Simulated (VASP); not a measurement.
```
CELL_PARAMETERS angstrom
      4.46446     0.00000     0.00000
      0.00000     4.46446     0.00000
      0.00000     0.00000     4.46446
ATOMIC_POSITIONS crystal
  Sc 0.50000 0.50000 0.00000
  Sc 0.00000 0.50000 0.50000
  Sc 0.50000 0.00000 0.50000
  In 0.00000 0.00000 0.00000
  N  0.50000 0.50000 0.50000
```

The base run (VASP): PBE GGA, plane waves, VASP's PBE PAW potentials (set 64). Run with 520 eV cut-off, 6×6×6 Γ-centred mesh, first-order Methfessel-Paxton smearing of 0.10 eV, potentials Sc_sv In_d N.

One setting is varied; ΔE counts from the most expensive setting. The base run took about 2 core-minutes. Times come from single runs on busy shared machines, so they are rough: good to a factor of about 2. KSPACING = 0.35 and 0.3 round to the same k-mesh here, so their equal energies are no sign of convergence and their different costs are timing noise.

Pressures at a finite cut-off, here 520 eV, hold a Pulay part, which wasn't tested here.

| setting | cost over the base run | electronic steps | ΔE (meV/atom) | pressure (GPa) |
|---|---|---|---|---|
| KGAMMA = .TRUE., KSPACING = 0.8, KPOINTS file removed | about 1/5 | 14 | 60.4 | 0.19 |
| KGAMMA = .TRUE., KSPACING = 0.6, KPOINTS file removed | about 1/4 | 15 | -12.3 | 0.52 |
| KGAMMA = .TRUE., KSPACING = 0.35, KPOINTS file removed | about 1/2 | 14 | 1.3 | 0.71 |
| KGAMMA = .TRUE., KSPACING = 0.3, KPOINTS file removed | within a factor of 2 | 14 | 1.3 | 0.71 |
| base run | reference | 15 | 1.7 | 0.69 |
| KGAMMA = .TRUE., KSPACING = 0.2, KPOINTS file removed | within a factor of 2 | 15 | 0.0 | 0.65 |

Left out are runs that failed, have no time on record or changed the cell.

The structure comes from a computed database's Sc3InN entry (Pm-3m); how it stands against other phases isn't given here. The cell was not relaxed at this level.
